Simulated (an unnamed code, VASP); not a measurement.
# In2O: VASP beside the unnamed code

Aim: how closely do two programs agree when they are given the same cell, functional and k mesh? The cell is generated by rule, not measured, and may not be a known phase. The cell is taken from a series of runs on this material, whose earlier steps may have relaxed, scaled, displaced or heated it; both programs get it as it stands.

Calculated with the unnamed code; plane waves, with VASP 6.6.1 beside it; PBEsol.

The structure was built from a prototype and need not be the compound's stable phase.

### 1. Set-up

The structure is orthorhombic, space group Pccm (No. 49). Conventional cell: a = 5.024 Å, b = 7.105 Å, c = 7.105 Å, α = 90.00°, β = 90.00°, γ = 90.00°. O has 4 In at 2.06 to 2.29 Å nearest. Nearest to In lie 2 O at 2.29 Å. In has 2 O at 2.06 Å nearest. In has 2 O at 2.18 Å nearest. Farther neighbours and most contacts between anions are not listed.

### 2. VASP: single point, PBEsol, pair 1

A single point takes one fixed geometry, so differences don't come from the geometry; what else differs is listed under the comparison.

Lines of VASP's logs that name or quote its potential files are left out.

File INCAR:

```
SYSTEM = In2O
PREC = Accurate
ENCUT = 600
EDIFF = 1E-06
NELM = 120
ISMEAR = 1
SIGMA = 0.2
LREAL = .FALSE.
ALGO = Normal
GGA = PS
NBANDS = 79
LORBIT = 11
LWAVE = .FALSE.
LCHARG = .FALSE.
ISIF = 2
LASPH = .TRUE.
GGA_COMPAT = .FALSE.
KPAR = 2
```

File POSCAR:

```
In2O
1.0
   -5.0239327562      0.0000000000      0.0000000000
    0.0000000000     -5.0239327562     -5.0239327562
    0.0000000000     -5.0239327562      5.0239327562
O In
4 8
Direct
    0.0000000000      0.9802953276      0.0000000000
    0.0000000000      0.5197046724      0.5000000000
    0.5000000000      0.9802953276      0.5000000000
    0.5000000000      0.5197046724      0.0000000000
    0.7500000000      0.2500000000      0.5000000000
    0.7500000000      0.7500000000      0.0000000000
    0.2500000000      0.0046812793      0.2500000000
    0.2500000000      0.4953187207      0.7500000000
    0.2500000000      0.0046812793      0.7500000000
    0.2500000000      0.4953187207      0.2500000000
    0.7500000000      0.7500000000      0.5000000000
    0.7500000000      0.2500000000      0.0000000000
```

File KPOINTS:

```
Automatic mesh
0
Gamma
8 6 6
0 0 0
```

PAW data sets: O and In_d (PBE family, release 64).

Command:

```bash
> mpirun -np 2 vasp_std
```

Numbers of over 12 decimals in the logs are rounded to 6 here.

The log of the run:

```text
[banner, memory and clock lines left out]
running    2 mpi-ranks, on    1 nodes
 distrk:  each k-point on    1 cores,    2 groups
 distr:  one band on    1 cores,    1 groups

 POSCAR found type information on POSCAR O In
 POSCAR found :  2 types and      12 ions
|                                                                             |
|               ----> ADVICE to this user running VASP <----                  |
|                                                                             |
|     You enforced a specific xc type in the INCAR file but a different       |
|     [... a line on the potential file left out ...]
|     I HOPE YOU KNOW WHAT YOU ARE DOING!                                     |
|                                                                             |

 LDA part: xc-table for (Slater+PW92), standard interpolation
 POSCAR, INCAR and KPOINTS ok, starting setup
 FFT: planning ... GRIDC
 FFT: planning ... GRID_SOFT
 FFT: planning ... GRID
 WAVECAR not read
 entering main loop
       N       E                     dE             d eps       ncg     rms          rms(c)
DAV:   1     0.174588223880E+04    0.17459E+04   -0.62383E+04 12735   0.242E+03
DAV:   2     0.323241480976E+03   -0.14226E+04   -0.13727E+04 12640   0.658E+02
DAV:   3    -0.889794963259E+01   -0.33214E+03   -0.31265E+03 13429   0.275E+02
DAV:   4    -0.564325197043E+02   -0.47535E+02   -0.45619E+02 16144   0.945E+01
DAV:   5    -0.579539088460E+02   -0.15214E+01   -0.15095E+01 15291   0.186E+01    0.204E+01
DAV:   6    -0.489937768164E+02    0.89601E+01   -0.44387E+01 17993   0.414E+01    0.253E+01
DAV:   7    -0.486315799149E+02    0.36220E+00   -0.82995E+00 16327   0.134E+01    0.561E+00
DAV:   8    -0.485476727843E+02    0.83907E-01   -0.18585E+00 16408   0.502E+00    0.261E+00
DAV:   9    -0.485038930713E+02    0.43780E-01   -0.18318E-01 16897   0.335E+00    0.164E+00
DAV:  10    -0.484875908932E+02    0.16302E-01   -0.71580E-02 16283   0.169E+00    0.854E-01
DAV:  11    -0.484886278171E+02   -0.10369E-02   -0.21052E-02 16916   0.564E-01    0.492E-01
DAV:  12    -0.484885865036E+02    0.41313E-04   -0.89877E-04 18624   0.173E-01    0.200E-01
DAV:  13    -0.484886221249E+02   -0.35621E-04   -0.35304E-04 18892   0.739E-02    0.751E-02
DAV:  14    -0.484885883405E+02    0.33784E-04   -0.10376E-04 15832   0.547E-02    0.429E-02
DAV:  15    -0.484885888528E+02   -0.51226E-06   -0.17830E-05 11850   0.196E-02    0.120E-02
DAV:  16    -0.484885880930E+02    0.75978E-06   -0.93708E-07  7903   0.883E-03
   1 F= -.48488588E+02 E0= -.48490333E+02  d E =0.523524E-02
```

From OUTCAR (step 2):

```text
ion  position               nearest neighbor table
   1  0.000  0.980  0.000-   6 2.06   7 2.18   9 2.18  12 2.29
   2  0.000  0.520  0.500-  11 2.06  10 2.18   8 2.18   5 2.29
   3  0.500  0.980  0.500-  11 2.06   9 2.18   7 2.18   5 2.29
   4  0.500  0.520  0.000-   6 2.06   8 2.18  10 2.18  12 2.29
   5  0.750  0.250  0.500-   2 2.29   3 2.29   7 3.54   8 3.54   9 3.54  10 3.54   7 3.54   8 3.54
                             9 3.54  10 3.54  11 3.55  12 3.55  12 3.55  11 3.55
   6  0.750  0.750  0.000-   1 2.06   4 2.06  11 3.55  12 3.55  11 3.55  12 3.55   7 3.57   8 3.57
                             9 3.57  10 3.57   7 3.57   8 3.57   9 3.57  10 3.57
   7  0.250  0.005  0.250-   1 2.18   3 2.18  10 3.49   5 3.54  12 3.54   5 3.54  12 3.54   9 3.55
                             9 3.55   6 3.57   6 3.57  11 3.57  11 3.57  10 3.62
   8  0.250  0.495  0.750-   2 2.18   4 2.18   9 3.49   5 3.54  12 3.54   5 3.54  12 3.54  10 3.55
                            10 3.55   6 3.57   6 3.57  11 3.57  11 3.57   9 3.62
   9  0.250  0.005  0.750-   1 2.18   3 2.18   8 3.49   5 3.54  12 3.54   5 3.54  12 3.54   7 3.55
                             7 3.55   6 3.57   6 3.57  11 3.57  11 3.57   8 3.62
  10  0.250  0.495  0.250-   2 2.18   4 2.18   7 3.49   5 3.54  12 3.54   5 3.54  12 3.54   8 3.55
                             8 3.55   6 3.57   6 3.57  11 3.57  11 3.57   7 3.62
  11  0.750  0.750  0.500-   2 2.06   3 2.06   5 3.55   6 3.55   6 3.55   5 3.55   9 3.57  10 3.57
                             7 3.57   8 3.57   7 3.57   8 3.57   9 3.57  10 3.57
  12  0.750  0.250  0.000-   1 2.29   4 2.29   7 3.54   8 3.54   9 3.54  10 3.54   7 3.54   8 3.54
                             9 3.54  10 3.54   5 3.55   6 3.55   5 3.55   6 3.55

  LATTYP: Found a simple tetragonal cell.
 ALAT       =     7.1049138403
 C/A-ratio  =     0.7071067812

 Subroutine GETGRP returns: Found  8 space group operations
 (whereof  2 operations were pure point group operations)

The static configuration has the point symmetry C_1h.
 The point group associated with its full space group is D_2h.

 Found     80 irreducible k-points:

   k-points           NKPTS =     80   k-points in BZ     NKDIM =     80   number of bands    NBANDS=     79

   dimension x,y,z NGX =    40 NGY =   60 NGZ =   60
   dimension x,y,z NGXF=    80 NGYF=  120 NGZF=  120

   ENCUT  =  600.0 eV  44.10 Ry    6.64 a.u.  10.03 14.19 14.19*2*pi/ulx,y,z

   NELECT =     128.0000    total number of electrons

 k-points in reciprocal lattice and weights: Automatic mesh
   0.00000000  0.00000000  0.00000000       0.003
   0.12500000  0.00000000  0.00000000       0.007
   0.25000000  0.00000000  0.00000000       0.007
   0.37500000  0.00000000  0.00000000       0.007
   0.50000000  0.00000000  0.00000000       0.003
   0.00000000  0.16666667  0.00000000       0.007
   0.00000000  0.00000000  0.16666667       0.007
   0.12500000  0.16666667  0.00000000       0.014
   0.12500000  0.00000000  0.16666667       0.014
[...]
0.37500000  0.50000000  0.50000000       0.007
   0.50000000  0.50000000  0.50000000       0.003

 average (electrostatic) potential at core
       1 -69.5446       2 -69.5446       3 -69.5446       4 -69.5446       5 -94.5668
       6 -94.8766       7 -94.7118       8 -94.7118       9 -94.7118      10 -94.7118
      11 -94.8766      12 -94.5668

 E-fermi :   6.2960

 k-point     1 :       0.0000    0.0000    0.0000
  band No.  band energies     occupation
    ...
     59       3.3653      2.00000
     60       4.3055      2.00000
     61       4.4297      2.00000
     62       5.7631      2.00108
     63       5.9205      2.02329
     64       6.9451     -0.00004
     65       7.2139     -0.00000
     66       7.4786     -0.00000
     67       7.5662     -0.00000
     68       7.9315     -0.00000
    ...

 k-point     2 :       0.1250    0.0000    0.0000
  band No.  band energies     occupation
    ...
     59       3.9613      2.00000
     60       4.4163      2.00000
     61       4.6236      2.00000
     62       5.7643      2.00111
     63       5.9131      2.02088
     64       6.6406     -0.03508
     65       6.7745     -0.00369
     66       7.3921     -0.00000
     67       7.4920     -0.00000
     68       7.5994     -0.00000
    ...

 k-point     3 :       0.2500    0.0000    0.0000
  band No.  band energies     occupation
    ...
     61       4.7839      2.00000
     62       5.7449      2.00069
     63       5.8698      2.01025
     64       6.2045      1.69174
     65       6.2838      1.10309
     66       7.1916     -0.00000
     67       7.3018     -0.00000
     68       7.3679     -0.00000
     69       7.7203     -0.00000
     70       8.1500     -0.00000
    ...

  Total        0.8114009      1.3921680      1.3921680      0.0000000      0.5386279      0.0000000
  in kB        5.1260708      8.7951001      8.7951001      0.0000000      3.4028121      0.0000000
  external PRESSURE =       7.5720904 kB  Pullay stress =       0.0000000 kB

  energy-cutoff  :      600.00
  volume of cell :      253.61
      direct lattice vectors                 reciprocal lattice vectors
    -5.023932756  0.000000000  0.000000000    -0.199047250  0.000000000  0.000000000
     0.000000000 -5.023932756 -5.023932756     0.000000000 -0.099523625 -0.099523625
     0.000000000 -5.023932756  5.023932756     0.000000000 -0.099523625  0.099523625

 POSITION                                       TOTAL-FORCE (eV/Angst)
 -----------------------------------------------------------------------------------
      0.00000     -4.92494     -4.92494        -0.218720     -0.022663     -0.022663
      0.00000     -5.12293     -0.09899        -0.218720      0.022663      0.022663
     -2.51197     -7.43690     -2.41297         0.218720     -0.022663     -0.022663
     -2.51197     -2.61096     -2.61096         0.218720      0.022663      0.022663
     -3.76795     -3.76795      1.25598         0.000000      0.000000     -0.000000
     -3.76795     -3.76795     -3.76795        -0.000000      0.000000     -0.000000
     -1.25598     -1.27950      1.23246        -0.000000     -0.213224     -0.213224
     -1.25598     -6.25640      1.27950        -0.000000      0.213224      0.213224
     -1.25598     -3.79147      3.74443        -0.000000     -0.213224     -0.213224
     -1.25598     -3.74443     -1.23246        -0.000000      0.213224      0.213224
     -3.76795     -6.27992     -1.25598        -0.000000      0.000000     -0.000000
     -3.76795     -1.25598     -1.25598         0.000000      0.000000     -0.000000
 -----------------------------------------------------------------------------------
    total drift:                               -0.000000     -0.000000     -0.000000

  FREE ENERGIE OF THE ION-ELECTRON SYSTEM (eV)
  ---------------------------------------------------
  free  energy   TOTEN  =       -48.4885880930 eV

  energy  without entropy=      -48.4938233354  energy(sigma->0) =      -48.49033317

 total charge
# of ion       s       p       d       tot
------------------------------------------
    1        1.595   3.380   0.000   4.975
    2        1.595   3.380   0.000   4.975
    3        1.595   3.380   0.000   4.975
    4        1.595   3.380   0.000   4.975
    5        0.904   0.451   9.900  11.254
    6        0.818   0.577   9.948  11.343
    7        0.860   0.499   9.919  11.278
    8        0.860   0.499   9.919  11.278
    9        0.860   0.499   9.919  11.278
   10        0.860   0.499   9.919  11.278
   11        0.818   0.577   9.948  11.343
   12        0.904   0.451   9.900  11.254
--------------------------------------------------
tot         13.263  17.569  79.373 110.206

[... 3 further parts left out ...]
```

The run ends at a pressure of 0.76 GPa, with forces up to 0.30 eV/Å.

### 3. The unnamed code: single point, PBEsol, pair 1

The unnamed code runs on its default PAW (the set named soft_2) files.

The same cell, functional, mesh and smearing now go to the unnamed code, which takes its cutoff from its data sets.

File input.yaml:

```yaml
crystal:
  lattice:
    - [-5.0239327562, 0.0, 0.0]
    - [0.0, -5.0239327562, -5.0239327562]
    - [0.0, -5.0239327562, 5.0239327562]
  atoms:
    - { symbol: O, position: [0.0, 0.9802953276, 0.0] }
    - { symbol: O, position: [0.0, 0.5197046724, 0.5] }
    - { symbol: O, position: [0.5, -0.0197046724, 0.5] }
    - { symbol: O, position: [0.5, 0.5197046724, 0.0] }
    - { symbol: In, position: [0.75, 0.25, 0.5] }
    - { symbol: In, position: [0.75, 0.75, 0.0] }
    - { symbol: In, position: [0.25, 0.0046812793, 0.25] }
    - { symbol: In, position: [0.25, 0.4953187207, 0.75] }
    - { symbol: In, position: [0.25, 0.0046812793, 0.75] }
    - { symbol: In, position: [0.25, 0.4953187207, 0.25] }
    - { symbol: In, position: [0.75, 0.75, 0.5] }
    - { symbol: In, position: [0.75, 0.25, 0.0] }
kpoints:
  mp_grid: { grid: [8, 6, 6] }
hamiltonian:
  xc: pbesol
scf:
  occupations: { method: methfessel_paxton, width: 0.2 }
output:
  forces: true
  stress: true
  eigenvalues: true
```

Command:

```bash
> dft run input.yaml --threads 8 --pin off --max-ram 14336MiB --backend cpu --events-out ev --progress --plain --runs-dir out
```

The log of the run:

```text
Engine: dft, x86_64-unknown-linux-gnu
Pseudopotentials: kind: paw
Pseudopotential: O, paw, valence charge 6, recommended cutoff 420 eV (normal), O.paw
Pseudopotential: In, paw, valence charge 13, recommended cutoff 420 eV (normal), In.paw
Functional definition: PBEsol
  exchange = pbesol_x
  correlation = pbesol_c
Crystal: 12 atoms, lattice volume = 253.607 Å³
Basis set: ecut = 420 eV, 4981 PW (Γ), exchange–correlation on 72×96×96 points (8 copies of the dense FFT grid, shifted against one another)
Bands: 77, of which v1, the nominal top of the filled ones, is band 64 counted from 1 (63 counted from 0)
Symmetry: 8 space group operations
Space group: Pccm (ITA 49), of the structure as read, at distance tolerance 6.3e-5 Å
k-points: 80 of 288
Non-local potential: O, projectors of the file, l = 0: 2, l = 1: 2, l = 2: 1
Non-local potential: In, projectors of the file, l = 0: 2, l = 1: 2, l = 2: 2, l = 3: 2
PAW form: soft (Blöchl's): semilocal exchange-correlation on the pseudo side does not see the compensation charge
PAW frozen core: O, regenerated for the run's functional, and the local potential with it (the file was generated under x = pbe(κ = 0.804, μ = 0.219515), c = pbe(β = 0.066725))
PAW frozen core: In, regenerated for the run's functional, and the local potential with it (the file was generated under x = pbe(κ = 0.804, μ = 0.219515), c = pbe(β = 0.066725))
PAW one-centre angular grid: O, 110 points (default); XC on 64 Gauss nodes
PAW one-centre angular grid: In, 590 points (default); XC on 64 Gauss nodes
Initial density: superposition of atomic densities (neutral atoms: chi_scale 0, normalization atom), corrected by the library's trained network
Initial wavefunctions: pseudopotential atomic-orbital guess
Functional: x = pbesol(κ = 0.804, μ = 0.123457), c = pbesol(β = 0.046)
SCF iter   1: F=—  HF=-46440.275931 eV  |F-HF|=—  |Δ(HF+E_count)|=         —  Δρ=1.20e-2  dr2=3.16e-1  ethr=1.77e-3  ⟨swp⟩=7.0  Hψ=22811  notcnv=0
preconditioner: auto → Kerker (q_TF=auto, 2.434 Å⁻¹)  [metal: Δε(μ)=0.010 eV  Ē_g=14.083 eV  σ=0.200 eV  W_gap=0.04  n_scr=62 (ndim 8)  ℏωp=26.4 eV  f_vac=0.000  D(μ)=5.56/eV (n_scr^D=38)]
SCF iter   2: F=—  HF=-46440.214328 eV  |F-HF|=—  |Δ(HF+E_count)|=   6.16e-2  S|Δr|=    0.00e0  Δρ=4.91e-3  dr2=6.40e-2  ethr=2.47e-4  ⟨swp⟩=1.1  Hψ=7188  notcnv=0
SCF iter   3: F=—  HF=-46440.204951 eV  |F-HF|=—  |Δ(HF+E_count)|=   9.38e-3  S|Δr|=    0.00e0  Δρ=1.25e-3  dr2=5.12e-3  ethr=5.00e-5  ⟨swp⟩=2.8  Hψ=11046  notcnv=0
SCF iter   4: F=—  HF=-46440.204415 eV  |F-HF|=—  |Δ(HF+E_count)|=   5.36e-4  S|Δr|=    0.00e0  Δρ=4.43e-4  dr2=4.78e-4  ethr=4.00e-6  ⟨swp⟩=2.0  Hψ=7108  notcnv=0
SCF iter   5: F=—  HF=-46440.204326 eV  |F-HF|=—  |Δ(HF+E_count)|=   8.84e-5  S|Δr|=    0.00e0  Δρ=6.69e-5  dr2=1.29e-5  ethr=3.74e-7  ⟨swp⟩=2.0  Hψ=10985  notcnv=0
SCF iter   6: F=—  HF=-46440.204311 eV  |F-HF|=—  |Δ(HF+E_count)|=   1.50e-5  S|Δr|=    0.00e0  Δρ=2.99e-5  dr2=2.32e-6  ethr=1.01e-8  ⟨swp⟩=2.0  Hψ=10517  notcnv=0
SCF iter   7: F=—  HF=-46440.204311 eV  |F-HF|=—  |Δ(HF+E_count)|=   1.84e-7  S|Δr|=    0.00e0  Δρ=1.10e-5  dr2=3.53e-7  ethr=1.81e-9  ⟨swp⟩=2.0  Hψ=10985  notcnv=0
SCF iter   8: F=-46440.204311 eV  HF=-46440.204311 eV  |F-HF|=8.68e-9  |Δ(HF+E_count)|=   3.65e-8  S|Δr|=    0.00e0  Δρ=2.47e-6  dr2=2.00e-8  ethr=7.81e-11  ⟨swp⟩=10.4  Hψ=25474  notcnv=0
SCF 1 converged in 8 iterations: F = -46440.204311 eV  dr2 = 2.00e-8
  greatest PAW one-centre occupation: 0.987 electrons in one spin orbital (limit 2), on the In atom at site 11 (counted from 0), in its partial waves of l = 2
SCF converged after 8 iterations
Stability not checked: this state was not tested for a lower state beside it, because cold or Methfessel-Paxton smearing, or corrected tetrahedra, fill the levels in a way that the test cannot read (fill_not_monotonic; see scf.lower_state_search)
Free energy (F): -46440.204311 eV
Harris-Foulkes:  -46440.204311 eV  (|F-HF|=8.68e-9)
Internal energy: -46440.209401 eV  (E = F + TS)
E sigma→0 (E₀):  -46440.205584 eV
Entropy (-TS):   0.005089 eV (0.424 meV/atom)
Fermi energy:    8.922183 eV
--- Per-component energies (eV) ---
  E_band       = -328.549556
  E_kinetic    = 2637.206081
  E_local      = -10826.582018  (includes V_loc(G=0)·N_el)
  E_nonlocal   = 3148.335993
  E_hartree    = 4222.109032
  E_xc         = -1991.674414
  E_vxc        = -1163.134141  (∫ρ·V_xc dr)
  E_paw        = -33284.623704  (= ΣΔE_a)
  E_vpaw       = -2568.610798  (= ΣTr[D̂ρ^β])
  E_aug_tail   = 0.009687  (compensation charges beyond the density's cutoff)
  E_ewald      = -10347.018429
  E_core_change = 2.028372  (= ΣΔE_core)
  E_smearing   = 0.005089  (= −TS)
  E_closure    = -0.000000  (closes the sum)
  Σ components = -46440.204311   (vs F -46440.204311, Δ=0.00e0)
--- Forces (eV/Å), atoms counted from 1 ---
  atom   1  O     -0.21440288    -0.01140332    -0.01140332
  atom   2  O     -0.21440288     0.01140332     0.01140332
  atom   3  O      0.21440288    -0.01140332    -0.01140332
  atom   4  O      0.21440288     0.01140332     0.01140332
  atom   5  In     0.00000000     0.00000000     0.00000000
  atom   6  In    -0.00000000    -0.00000000    -0.00000000
  atom   7  In     0.00000000    -0.20945271    -0.20945271
  atom   8  In     0.00000000     0.20945271     0.20945271
  atom   9  In     0.00000000    -0.20945271    -0.20945271
  atom  10  In     0.00000000     0.20945271     0.20945271
  atom  11  In     0.00000000     0.00000000     0.00000000
  atom  12  In    -0.00000000     0.00000000     0.00000000
  max |Σ_I F_I| component: 5.55e-17 eV/Å
--- Stress (GPa, compression-positive) ---
        0.395425      -0.000000       0.000000
       -0.000000       0.766707       0.331153
        0.000000       0.331153       0.766707
  P = ⅓ Tr σ = 0.6429 GPa (6.429 kbar)
--- Band table (eV; the first three rows and the last of 80) ---
  k-point 0: bands = [... 60 lower, 7.0587, 8.3848, 8.5432, 9.5715, 9.8431, 10.1015, 10.1896, 10.5569, ... 9 higher]
  k-point 1: bands = [... 60 lower, 7.1866, 8.3609, 8.5284, 9.5725, 9.8159, 9.8925, 10.2674, 10.4998, ... 9 higher]
  k-point 2: bands = [... 60 lower, 7.6643, 8.2712, 8.6350, 9.3077, 9.4831, 9.9746, 10.0099, 10.3178, ... 9 higher]
  k-point 79: bands = [... 60 lower, 8.2718, 8.2718, 8.5214, 8.5214, 9.9059, 9.9059, 9.9447, 9.9447, ... 9 higher]
```

The job ended after 7.5 s (8 threads of Intel Xeon Platinum 8488C (Sapphire Rapids), shared host; peak memory 1.9 GiB).

The column dr2 measures how far the density is from self-consistency, as an energy; F and HF (Harris–Foulkes) agree once it is small.

The run ends at a pressure of 0.64 GPa, with forces up to 0.30 eV/Å.

### 4. Side by side

Known differences besides the potentials themselves: the cutoff is 420 eV in the unnamed code and 600 eV in VASP; the unnamed code makes its cores anew for this functional, VASP keeps those of its PBE data sets. Total energies have different zeros and are not compared.

Compared:

```
      quantity  unnamed  VASP  difference
pressure (GPa)    0.64  0.76       -0.11
```

Forces on 8 of the 12 atoms, those with the largest forces and the largest differences (eV/Å; atoms numbered as in POSCAR):

```
atom         unnamed x, y, z            VASP x, y, z
  O1  -0.214, -0.011, -0.011  -0.219, -0.023, -0.023
  O2    -0.214, 0.011, 0.011    -0.219, 0.023, 0.023
  O3   0.214, -0.011, -0.011   0.219, -0.023, -0.023
  O4     0.214, 0.011, 0.011     0.219, 0.023, 0.023
 In7   0.000, -0.209, -0.209   0.000, -0.213, -0.213
 In8     0.000, 0.209, 0.209     0.000, 0.213, 0.213
 In9   0.000, -0.209, -0.209   0.000, -0.213, -0.213
In10     0.000, 0.209, 0.209     0.000, 0.213, 0.213
```

The forces differ by 5.8 meV/Å r.m.s., which is 4.6 % of the r.m.s. force of 0.125 eV/Å (both taken over all components).

(Continued in part 2 of 2.)

[Lines on the potential files, build, host, timing and source positions are cut from VASP's logs without a mark.]

[Logs are printed without paths, hosts, clocks, repeated set-up lines and the standing remarks that a program may print on its own settings, such as how far it seeks lower states.]

[Hosts, paths, dates, database ids (printed as entryN), source tags and the programs' standing remarks are cut or masked in the printed files.]

[VASP runs that did not converge can be left out without a line of their own.]
